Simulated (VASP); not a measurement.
Output of a VASP run:

### OSZICAR
```
       N       E                     dE             d eps       ncg     rms          rms(c)
DAV:   1     0.368102376377E+01    0.36810E+01   -0.24522E+03   320   0.583E+02
DAV:   2    -0.922838122581E+01   -0.12909E+02   -0.11891E+02   488   0.598E+01
DAV:   3    -0.946520778200E+01   -0.23683E+00   -0.23683E+00   416   0.956E+00
DAV:   4    -0.946602260726E+01   -0.81483E-03   -0.81483E-03   512   0.677E-01
DAV:   5    -0.946602405554E+01   -0.14483E-05   -0.14483E-05   400   0.222E-02    0.350E+00
DAV:   6    -0.897691986531E+01    0.48910E+00   -0.12300E+00   336   0.461E+00    0.197E+00
DAV:   7    -0.890860293608E+01    0.68317E-01   -0.39618E-01   400   0.282E+00    0.917E-01
DAV:   8    -0.890845924989E+01    0.14369E-03   -0.10765E-02   368   0.764E-01    0.228E-01
DAV:   9    -0.890845793102E+01    0.13189E-05   -0.12299E-04   496   0.826E-02    0.154E-01
DAV:  10    -0.890853863569E+01   -0.80705E-04   -0.16826E-04   344   0.774E-02    0.568E-02
DAV:  11    -0.890853463467E+01    0.40010E-05   -0.55324E-06   392   0.129E-02    0.329E-02
DAV:  12    -0.890853308863E+01    0.15460E-05   -0.12258E-05   336   0.164E-02    0.459E-03
DAV:  13    -0.890853317478E+01   -0.86150E-07   -0.45036E-07   240   0.418E-03
   1 F= -.89085332E+01 E0= -.89085332E+01  d E =-.863361E-08
```

File OUTCAR:
```
------------------------ aborting loop because EDIFF is reached ----------------------------------------
  FORCE on cell =-STRESS in cart. coord.  units (eV):
  Direction    XX          YY          ZZ          XY          YZ          ZX
  --------------------------------------------------------------------------------------
  Total        0.1009551      0.1009551      0.1009551      0.0000000      0.0000000      0.0000000
  in kB        2.5268395      2.5268395      2.5268395      0.0000000      0.0000000      0.0000000
  external PRESSURE =       2.5268395 kB  Pullay stress =       0.0000000 kB
  volume of cell :       64.01
      direct lattice vectors                 reciprocal lattice vectors
     0.000000000  3.175000000  3.175000000    -0.157480315  0.157480315  0.157480315
     3.175000000  0.000000000  3.175000000     0.157480315 -0.157480315  0.157480315
     3.175000000  3.175000000  0.000000000     0.157480315  0.157480315 -0.157480315
  FREE ENERGIE OF THE ION-ELECTRON SYSTEM (eV)
  ---------------------------------------------------
  free  energy   TOTEN  =        -8.9085331748 eV

  energy  without entropy=       -8.9085331661  energy(sigma->0) =       -8.90853317
```
(Selected blocks of OUTCAR.)

POSCAR:
```
Mg2Si
1
    0.0000000000     3.1750000000     3.1750000000
    3.1750000000     0.0000000000     3.1750000000
    3.1750000000     3.1750000000     0.0000000000
Mg Si
2 1
Direct
  0.2500000000   0.2500000000   0.2500000000
  0.7500000000   0.7500000000   0.7500000000
  0.0000000000   0.0000000000   0.0000000000
```

Q: Reconstruct the remaining input files.

A: This is not unique; one that fits is the input of the run itself, PBE GGA, plane waves, VASP's PBE PAW potentials (set 64).

### KPOINTS
```
Automatic mesh
0
Gamma
7 7 7
0 0 0
```

INCAR:
```
ALGO = Normal
EDIFF = 1E-6
ENCUT = 400
GGA = PE
ISIF = 2
ISMEAR = 0
LASPH = .TRUE.
LCHARG = .FALSE.
LREAL = .FALSE.
LWAVE = .FALSE.
NELM = 100
PREC = Accurate
SIGMA = 0.05
SYSTEM = Mg2Si
```

POTCAR, in this order: Mg Si (PBE.64 set). Program: vasp_std.

The compound is Mg2Si in the antifluorite structure. The cell was not relaxed at this level.
